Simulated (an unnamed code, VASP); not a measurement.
# MoSO: VASP beside the unnamed code, part 2 of 2

One calculation is typed for both programs; each brings its own data sets. How far apart do they land? Of the first pair: The structure shown is the start of the unnamed-code relaxation below; VASP solves that cell, so the two are compared at the walk's first step.

VASP 6.6.1 and the unnamed code.

So far: The structure; the unnamed code: relaxation, PBEsol; VASP: single point, PBEsol, start cell, pair 1.

## 3. VASP: single point, PBEsol, start cell, pair 1 (continued)

Level of this step: PBEsol, no spin polarisation; plane waves and PAW (Mo_sv, O, S) (VASP).

Numbers of over 12 decimals in the logs are rounded to 6 here.

Parts of OUTCAR (step 3):

```text
ion  position               nearest neighbor table
   1  0.000  0.000  0.500-   3 2.49   2 2.49   2 2.49   3 2.49   3 2.49   2 2.49
   2  0.333  0.667  0.544-   1 2.49   1 2.49   1 2.49
   3  0.667  0.333  0.456-   1 2.49   1 2.49   1 2.49

  LATTYP: Found a hexagonal cell.
 ALAT       =     3.5227290000
 C/A-ratio  =     9.3393502594

 Subroutine GETGRP returns: Found  6 space group operations
 (whereof  6 operations were pure point group operations)

The static configuration has the point symmetry C_3v.

 Found     12 irreducible k-points:

   k-points           NKPTS =     12   k-points in BZ     NKDIM =     12   number of bands    NBANDS=     19

   dimension x,y,z NGX =    28 NGY =   28 NGZ =  250
   dimension x,y,z NGXF=    56 NGYF=   56 NGZF=  500

   ENCUT  =  520.0 eV  38.22 Ry    6.18 a.u.   6.55  6.55 61.17*2*pi/ulx,y,z

   NELECT =      26.0000    total number of electrons

 k-points in reciprocal lattice and weights: Automatic mesh
   0.00000000  0.00000000  0.00000000       0.012
   0.11111111  0.00000000  0.00000000       0.074
   0.22222222  0.00000000  0.00000000       0.074
   0.33333333  0.00000000  0.00000000       0.074
   0.44444444  0.00000000  0.00000000       0.074
   0.11111111  0.11111111  0.00000000       0.074
   0.22222222  0.11111111  0.00000000       0.148
   0.33333333  0.11111111  0.00000000       0.148
   0.44444444  0.11111111  0.00000000       0.074
   0.22222222  0.22222222  0.00000000       0.074
   0.33333333  0.22222222  0.00000000       0.148
   0.33333333  0.33333333  0.00000000       0.025

 dipolmoment           0.000000      0.000000      0.141127 electrons x Angstroem

 average (electrostatic) potential at core
       1 -87.5385       2 -79.6110       3 -96.6868

 E-fermi :  -4.9249

 k-point     1 :       0.0000    0.0000    0.0000
  band No.  band energies     occupation
    ...
     10      -6.4473      2.00000
     11      -5.9743      2.00000
     12      -5.9743      2.00000
     13      -5.4377      2.00000
     14      -5.4377      2.00000
     15      -4.5854      0.00000
     16      -2.1892      0.00000
     17      -2.1892      0.00000
     18      -0.8193      0.00000
     19       0.4239      0.00000

 k-point     2 :       0.1111    0.0000    0.0000
  band No.  band energies     occupation
    ...
     10      -6.6184      2.00000
     11      -6.3226      2.00000
     12      -6.3197      2.00000
     13      -5.2994      2.00000
     14      -5.0858      1.99936
     15      -4.4736      0.00000
     16      -2.4837      0.00000
     17      -2.2063      0.00000
     18      -0.4311      0.00000
     19       0.6376      0.00000

 k-point     3 :       0.2222    0.0000    0.0000
  band No.  band energies     occupation
    ...
      9      -8.3125      2.00000
     10      -7.4608      2.00000
     11      -6.6603      2.00000
     12      -6.2723      2.00000
     13      -5.3627      2.00000
     14      -4.6981      0.00002
     15      -4.3047      0.00000
     16      -2.7651      0.00000
     17      -2.2122      0.00000
     18       0.4331      0.00000
    ...

  Total      -11.5103150    -11.5103165     -7.7505075     -0.0000019     -0.0000000      0.0000000
  in kB      -52.1570195    -52.1570262    -35.1200963     -0.0000085     -0.0000000      0.0000000
  external PRESSURE =     -46.4780473 kB  Pullay stress =       0.0000000 kB

  energy-cutoff  :      520.00
  volume of cell :      353.58
      direct lattice vectors                 reciprocal lattice vectors
     3.522729000  0.000000000  0.000000000     0.283870829  0.163892842  0.000000000
    -1.761364000  3.050773000  0.000000000     0.000000000  0.327785778  0.000000000
     0.000000000  0.000000000 32.900000000     0.000000000  0.000000000  0.030395137

 POSITION                                       TOTAL-FORCE (eV/Angst)
 -----------------------------------------------------------------------------------
      0.00000      0.00000     16.45000         0.000000      0.000000      2.910643
     -0.00000      2.03385     17.88142        -0.000000      0.000000     -4.151245
      1.76136      1.01692     15.01858         0.000000      0.000000      1.240602
 -----------------------------------------------------------------------------------
    total drift:                                0.000737      0.000967     -0.000551

  FREE ENERGIE OF THE ION-ELECTRON SYSTEM (eV)
  ---------------------------------------------------
  free  energy   TOTEN  =       -21.6452305204 eV

  energy  without entropy=      -21.6375737903  energy(sigma->0) =      -21.64140216

 vacuum level on the upper side and lower side of the slab         2.883         0.507

 total charge
# of ion       s       p       d       tot
------------------------------------------
    1        2.238   6.110   3.515  11.862
    2        1.590   3.126   0.000   4.716
    3        1.349   2.280   0.000   3.629
--------------------------------------------------
tot          5.177  11.516   3.515  20.207

[... 3 further parts left out ...]
```

## 4. Side by side

Known differences besides the potentials themselves: the unnamed code cuts the interaction across the vacuum, VASP repeats the sheet with a dipole correction (LDIPOL); the cutoff is 420 eV in the unnamed code and 520 eV in VASP; the unnamed code makes its cores anew for this functional, VASP keeps those of its PBE data sets. Total energies have different zeros and are not compared.

Forces (eV/Å; atoms numbered as in POSCAR):

| atom | unnamed code x, y, z | VASP x, y, z |
| --- | --- | --- |
| Mo1 | 0.000, 0.000, 2.910 | 0.000, 0.000, 2.911 |
| O2 | 0.000, 0.000, -4.164 | 0.000, 0.000, -4.151 |
| S3 | 0.000, 0.000, 1.254 | 0.000, 0.000, 1.241 |

The forces differ by 6.2 meV/Å r.m.s., which is 0.4 % of the r.m.s. force of 1.740 eV/Å (both taken over all components). Where the cell holds vacuum, a pressure given here is an average over it and none of the material.

## 5. The unnamed code: relaxation, PBEsol

This run makes the geometry at which the two programs are then compared.

The structure compared here is the end of the unnamed-code relaxation.

This is the run of step 2 again, met here at its other cell.

## 6. VASP: single point, PBEsol, relaxed cell, pair 2

The same cell, functional, mesh and smearing now go to VASP, with its own data sets.

Input file INCAR:

```
SYSTEM = MoSO
PREC = Accurate
ENCUT = 520
EDIFF = 1E-06
NELM = 120
ISMEAR = -1
SIGMA = 0.02
LREAL = .FALSE.
ALGO = Normal
GGA = PS
NBANDS = 19
LASPH = .TRUE.
LORBIT = 11
LWAVE = .FALSE.
LCHARG = .FALSE.
ISIF = 2
LDIPOL = .TRUE.
IDIPOL = 3
DIPOL = 0.5 0.5 0.5
LVHAR = .TRUE.
GGA_COMPAT = .FALSE.
NELMDL = -8
```

Input file POSCAR:

```
MoSO
1.0
    2.9956550390      0.0000000000      0.0000000000
   -1.4978275195      2.5943133648      0.0000000000
    0.0000000000      0.0000000000     32.9000000000
Mo O S
1 1 1
Direct
    0.0000000000      0.0000000000      0.5056959160
    0.3333333333      0.6666666667      0.5389430903
    0.6666666667      0.3333333333      0.4553609937
```

Input file KPOINTS:

```
Automatic mesh
0
Gamma
9 9 1
0 0 0
```

The projector-augmented-wave data sets are Mo_sv, O and S (PBE family, release 64).

On the command line:

```console
> mpirun -np 1 vasp_std
```

The log of the run:

```text
[banner, memory and clock lines left out]
running    1 mpi-ranks, on    1 nodes
[...]
[... a notice as in an earlier step ...]

 LDA part: xc-table for (Slater+PW92), standard interpolation
 POSCAR, INCAR and KPOINTS ok, starting setup
[...]
entering main loop
       N       E                     dE             d eps       ncg     rms          rms(c)
DAV:   1     0.169098499682E+03    0.16910E+03   -0.13206E+04   648   0.103E+03
DAV:   2    -0.116260339139E+02   -0.18072E+03   -0.17660E+03   655   0.231E+02
DAV:   3    -0.276983179965E+02   -0.16072E+02   -0.15986E+02   620   0.678E+01
DAV:   4    -0.279017295380E+02   -0.20341E+00   -0.20089E+00   617   0.820E+00
[...]
DAV:  25    -0.247323576749E+02   -0.56048E-05   -0.12996E-07   379   0.111E-03    0.482E-04
DAV:  26    -0.247323602968E+02   -0.26219E-05   -0.81081E-08   382   0.109E-03    0.207E-04
DAV:  27    -0.247323611772E+02   -0.88045E-06   -0.20751E-08   361   0.502E-04
   1 F= -.24732361E+02 E0= -.24732360E+02  d E =-.175896E-05
```

From OUTCAR (step 6):

```text
  Total        0.1055432      0.1055432      0.0093663      0.0000000     -0.0000000      0.0000000
  in kB        0.6613487      0.6613487      0.0586904      0.0000000     -0.0000000      0.0000000
  external PRESSURE =       0.4604626 kB  Pullay stress =       0.0000000 kB

 POSITION                                       TOTAL-FORCE (eV/Angst)
 -----------------------------------------------------------------------------------
      0.00000      0.00000     16.63740        -0.000000      0.000000     -0.035384
     -0.00000      1.72954     17.73123        -0.000000     -0.000000      0.038929
      1.49783      0.86477     14.98138         0.000000      0.000000     -0.003545
 -----------------------------------------------------------------------------------
    total drift:                                0.000000     -0.000000      0.000057

  FREE ENERGIE OF THE ION-ELECTRON SYSTEM (eV)
  ---------------------------------------------------
  free  energy   TOTEN  =       -24.7323611772 eV

  energy  without entropy=      -24.7323594183  energy(sigma->0) =      -24.73236030

[... 1 part as in an earlier step ...]

[... 2 further parts left out ...]
[key lines of the parts left out:]
E-fermi :  -3.2952
```

## 7. Side by side

The largest component of a force difference here is 37 meV/Å. Where the cell holds vacuum, a pressure given here is an average over it and none of the material.

## 8. Results

```yaml
r_m_s_force_difference_single_point_pbesol_start_cell_pair_1: 0.36 % of the r.m.s. force
r_m_s_force_difference_single_point_pbesol_relaxed_cell_pair_2: 16 meV/Å
```

The r.m.s. force difference is 16 meV/Å (single point, PBEsol, relaxed cell, pair 2), beyond the 12 meV/Å picked in this series as the mark of a large difference. What causes the difference of the single point, PBEsol, relaxed cell, pair 2 pair stays open here. Such differences can come from data sets, numerical settings and the points named under the comparisons, not from the functional's error against experiment.

[Lines on the potential files, build, host, timing and source positions are cut from VASP's logs without a mark.]

[Logs are printed without paths, hosts, clocks, repeated set-up lines and the standing remarks that a program may print on its own settings, such as how far it seeks lower states.]

[Hosts, paths, dates, database ids (printed as entryN), source tags and the programs' standing remarks are cut or masked in the printed files.]

[VASP runs that did not converge can be left out without a line of their own.]
